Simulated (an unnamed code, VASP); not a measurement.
# Ca2SeO (CuAu-ordered zincblende type (invented)): VASP beside the unnamed code, part 3 of 3

Wanted: the spread between two codes on one cell, functional and k mesh. The cell is generated by rule, not measured, and may not be a known phase. The cell is taken from a series of runs on this material, whose earlier steps may have relaxed, scaled, displaced or heated it; both programs get it as it stands.

VASP 6.6.1 and the unnamed code.

So far: The structure; the unnamed code: zone-centre phonons, PBEsol; VASP: zone-centre phonons, PBEsol.

## Step 3: VASP: zone-centre phonons, PBEsol (continued)

Level of this step: PBEsol; plane waves and PAW (O, Se, Ca_sv); invented cell (VASP).

Numbers of over 12 decimals in the logs are rounded to 6 here.

OUTCAR, selected parts (step 3):

```text
NELECT = 32.16

 ion  position               nearest neighbor table
   1  0.000  0.000  0.000-   3 2.28   4 2.28   3 2.28   4 2.28
   2  0.500  0.500  0.500-
   3  0.000  0.500  1.000-   1 2.28   1 2.28
   4  0.500  0.000  0.000-   1 2.28   1 2.28

  LATTYP: Found a simple tetragonal cell.
 ALAT       =     4.5698836389
 C/A-ratio  =     0.8626353703

 Subroutine GETGRP returns: Found  8 space group operations
 (whereof  8 operations were pure point group operations)

The static configuration has the point symmetry D_2d.

 Found     75 irreducible k-points:

   k-points           NKPTS =     75   k-points in BZ     NKDIM =     75   number of bands    NBANDS=     22

   dimension x,y,z NGX =    40 NGY =   40 NGZ =   32
   dimension x,y,z NGXF=    80 NGYF=   80 NGZF=   64

   ENCUT  =  600.0 eV  44.10 Ry    6.64 a.u.   9.13  9.13  7.87*2*pi/ulx,y,z

 k-points in reciprocal lattice and weights: Automatic mesh
   0.00000000  0.00000000  0.00000000       0.002
   0.12500000  0.00000000  0.00000000       0.008
   0.25000000  0.00000000  0.00000000       0.008
   0.37500000  0.00000000  0.00000000       0.008
   0.50000000  0.00000000  0.00000000       0.004
   0.12500000  0.12500000  0.00000000       0.008
   0.25000000  0.12500000  0.00000000       0.016
   0.37500000  0.12500000  0.00000000       0.016
   0.50000000  0.12500000  0.00000000       0.008
[...]
0.50000000  0.37500000  0.50000000       0.008
   0.50000000  0.50000000  0.50000000       0.002

 average (electrostatic) potential at core
       1 -70.4556       2 -54.4756       3 -45.3225       4 -45.3225

  Total        0.8782282      0.8782282      1.2362005      0.0000000      0.0000000      0.0000000
  in kB       17.0913069     17.0913069     24.0578489      0.0000000      0.0000000      0.0000000
  external PRESSURE =      19.4134876 kB  Pullay stress =       0.0000000 kB

  energy-cutoff  :      600.00
  volume of cell :       82.33
      direct lattice vectors                 reciprocal lattice vectors
     4.569883639  0.000000000  0.000000000     0.218823952  0.000000000  0.000000000
     0.000000000  4.569883639  0.000000000     0.000000000  0.218823952  0.000000000
     0.000000000  0.000000000  3.942143265     0.000000000  0.000000000  0.253669117

 POSITION                                       TOTAL-FORCE (eV/Angst)
 -----------------------------------------------------------------------------------
      0.00000      0.00000      0.00000         0.000000     -0.000000      0.000000
      2.28494      2.28494      1.97107        -0.000000      0.000000      0.000000
      0.00000      2.28494      3.94161         0.000000     -0.000000      0.000417
      2.28494      0.00000      0.00054         0.000000     -0.000000     -0.000417
 -----------------------------------------------------------------------------------
    total drift:                                0.000000      0.000000      0.000000

 Eigenvectors and eigenvalues of the dynamical matrix
 ----------------------------------------------------

   1 f  =    9.655715 THz    60.668647 2PiTHz  322.079985 cm-1    39.932811 meV
             X         Y         Z           dx          dy          dz
      0.000000  0.000000  0.000000    -0.845745   -0.052642    0.000000
      2.284942  2.284942  1.971072     0.076852    0.004784   -0.000000
      0.000000  2.284942  3.941606    -0.088334    0.032171   -0.000000
      2.284942  0.000000  0.000537     0.516862   -0.005498   -0.000000

   2 f  =    9.655715 THz    60.668647 2PiTHz  322.079985 cm-1    39.932811 meV
             X         Y         Z           dx          dy          dz
      0.000000  0.000000  0.000000     0.052642   -0.845745    0.000000
      2.284942  2.284942  1.971072    -0.004784    0.076852    0.000000
      0.000000  2.284942  3.941606     0.005498    0.516862   -0.000000
      2.284942  0.000000  0.000537    -0.032171   -0.088334    0.000000

   3 f  =    7.306551 THz    45.908416 2PiTHz  243.720317 cm-1    30.217455 meV
             X         Y         Z           dx          dy          dz
      0.000000  0.000000  0.000000     0.223840    0.278986    0.000000
      2.284942  2.284942  1.971072     0.074312    0.092619    0.000000
      0.000000  2.284942  3.941606    -0.514340    0.333176   -0.000000
      2.284942  0.000000  0.000537     0.267318   -0.641055   -0.000000

   4 f  =    7.306551 THz    45.908416 2PiTHz  243.720317 cm-1    30.217455 meV
             X         Y         Z           dx          dy          dz
      0.000000  0.000000  0.000000    -0.278986    0.223840    0.000000
      2.284942  2.284942  1.971072    -0.092619    0.074312    0.000000
      0.000000  2.284942  3.941606     0.641055    0.267318   -0.000000
      2.284942  0.000000  0.000537    -0.333176   -0.514340   -0.000000

   5 f  =    6.453524 THz    40.548689 2PiTHz  215.266398 cm-1    26.689620 meV
             X         Y         Z           dx          dy          dz
      0.000000  0.000000  0.000000     0.000000   -0.000000    0.915541
      2.284942  2.284942  1.971072     0.000000   -0.000000   -0.007822
      0.000000  2.284942  3.941606    -0.000000   -0.000000   -0.284363
      2.284942  0.000000  0.000537     0.000000    0.000000   -0.284363

   6 f  =    5.249003 THz    32.980458 2PiTHz  175.087891 cm-1    21.708122 meV
             X         Y         Z           dx          dy          dz
      0.000000  0.000000  0.000000    -0.000000    0.000000    0.264688
      2.284942  2.284942  1.971072     0.000000    0.000000   -0.741108
      0.000000  2.284942  3.941606    -0.000000    0.000000    0.436291
      2.284942  0.000000  0.000537    -0.000000   -0.000000    0.436291

   7 f  =    4.613661 THz    28.988486 2PiTHz  153.895159 cm-1    19.080559 meV
             X         Y         Z           dx          dy          dz
      0.000000  0.000000  0.000000    -0.208602   -0.135324   -0.000000
      2.284942  2.284942  1.971072     0.610556    0.396079    0.000000
      0.000000  2.284942  3.941606    -0.249301   -0.307965    0.000000
      2.284942  0.000000  0.000537    -0.474728   -0.161726   -0.000000

   8 f  =    4.613661 THz    28.988486 2PiTHz  153.895159 cm-1    19.080559 meV
             X         Y         Z           dx          dy          dz
      0.000000  0.000000  0.000000     0.135324   -0.208602   -0.000000
      2.284942  2.284942  1.971072    -0.396079    0.610556   -0.000000
      0.000000  2.284942  3.941606     0.161726   -0.474728    0.000000
      2.284942  0.000000  0.000537     0.307965   -0.249301    0.000000

   9 f  =    2.196579 THz    13.801514 2PiTHz   73.269992 cm-1     9.084317 meV
             X         Y         Z           dx          dy          dz
      0.000000  0.000000  0.000000     0.000000    0.000000    0.000000
      2.284942  2.284942  1.971072    -0.000000    0.000000    0.000000
      0.000000  2.284942  3.941606    -0.000000    0.000000    0.707107
      2.284942  0.000000  0.000537    -0.000000    0.000000   -0.707107

  10 f/i=    0.003935 THz     0.024722 2PiTHz    0.131244 cm-1     0.016272 meV
             X         Y         Z           dx          dy          dz
      0.000000  0.000000  0.000000     0.000000   -0.000000    0.302862
      2.284942  2.284942  1.971072     0.000000   -0.000000    0.671341
      0.000000  2.284942  3.941606     0.000000   -0.000000    0.478318
      2.284942  0.000000  0.000537     0.000000   -0.000000    0.478318

  11 f/i=    0.012187 THz     0.076572 2PiTHz    0.406510 cm-1     0.050401 meV
             X         Y         Z           dx          dy          dz
      0.000000  0.000000  0.000000    -0.303194    0.015880    0.000000
      2.284942  2.284942  1.971072    -0.670135    0.035098    0.000000
      0.000000  2.284942  3.941606    -0.477220    0.025037    0.000000
      2.284942  0.000000  0.000537    -0.478036    0.024994    0.000000

  12 f/i=    0.012187 THz     0.076572 2PiTHz    0.406510 cm-1     0.050401 meV
             X         Y         Z           dx          dy          dz
      0.000000  0.000000  0.000000    -0.015880   -0.303194   -0.000000
      2.284942  2.284942  1.971072    -0.035098   -0.670135   -0.000000
      0.000000  2.284942  3.941606    -0.024994   -0.478036   -0.000000
      2.284942  0.000000  0.000537    -0.025037   -0.477220   -0.000000

 ELASTIC MODULI CONTR FROM IONIC RELAXATION (kBar)
 Direction    XX          YY          ZZ          XY          YZ          ZX
 --------------------------------------------------------------------------------
 XX          -0.0025      0.0018      0.0004      0.0000     -0.0000      0.0000
 YY           0.0018     -0.0025      0.0004      0.0000     -0.0000      0.0000
 ZZ           0.0004      0.0004     -0.0005      0.0000      0.0000     -0.0000
 XY           0.0000      0.0000      0.0000      0.0000      0.0000      0.0000
 YZ          -0.0000     -0.0000      0.0000      0.0000     -0.0004      0.0000
 ZX           0.0000      0.0000     -0.0000      0.0000      0.0000     -0.0004
 --------------------------------------------------------------------------------
```

The cell is charged against a uniform background.

## Step 4: Comparison

Known differences besides the potentials themselves: the cutoff is 420 eV in the unnamed code and 600 eV in VASP; the unnamed code makes its cores anew for this functional, VASP keeps those of its PBE data sets. Total energies have different zeros and are not compared.

Compared:

```csv
quantity,unnamed code,VASP,difference
optical mode 1 (cm⁻¹),72.8,73.3,-0.71 %
optical mode 2 to 3 (cm⁻¹),153.0,153.9,-0.61 %
optical mode 4 (cm⁻¹),173.4,175.1,-0.95 %
optical mode 5 (cm⁻¹),218.6,215.3,+1.54 %
optical mode 6 to 7 (cm⁻¹),243.6,243.7,-0.07 %
optical mode 8 to 9 (cm⁻¹),311.1,322.1,-3.39 %
```

Modes are paired by rising frequency, not by their patterns, so a pair may set unlike modes beside each other; they are those without the splitting of longitudinal modes. The cell carries a charge of -0.16 e against a uniform background, so its pressure also hangs on how the neutralising background is counted, and in a defect's cell a gap may be the spacing between its levels.

## Step 5: What came out

```
r.m.s. difference of the optical zone-centre modes, each program's sorted by frequency (zone-centre phonons, PBEsol) : 5.3 cm⁻¹
difference in optical mode 8 to 9 (zone-centre phonons, PBEsol)                                                      : -3.4 %
```

What this shows: The r.m.s. difference of the optical zone-centre modes, each program's sorted by frequency is 5.3 cm⁻¹ (zone-centre phonons, PBEsol). The data sets hold unlike numbers of valence electrons (42.16 in the unnamed code and 32.16 in VASP), so part of the differences may come from the potentials. Among the rows given in per cent, the largest difference of the zone-centre phonons, PBEsol pair is in optical mode 8 to 9, -3.4 %. Such differences can come from data sets, numerical settings and the points named under the comparisons, not from the functional's error against experiment.

Measured cost of the runs behind these results (DFPT phonons, PBEsol, Ca2SeO, 4 atoms, charge -0.16, k-mesh 8×8×8), on shared hosts:

| program | cutoff | hardware | wall time |
| --- | --- | --- | --- |
| VASP | 600 eV | 2 MPI ranks of AMD EPYC 9R45 (Zen 5) | not given |
| unnamed code | 420 eV | 4 threads of Arm Neoverse N1 | 98 s |

[Lines on the potential files, build, host, timing and source positions are cut from VASP's logs without a mark.]

[Logs are printed without paths, hosts, clocks, repeated set-up lines and the standing remarks that a program may print on its own settings, such as how far it seeks lower states.]

[Hosts, paths, dates, database ids (printed as entryN), source tags and the programs' standing remarks are cut or masked in the printed files.]

[VASP runs that did not converge can be left out without a line of their own.]
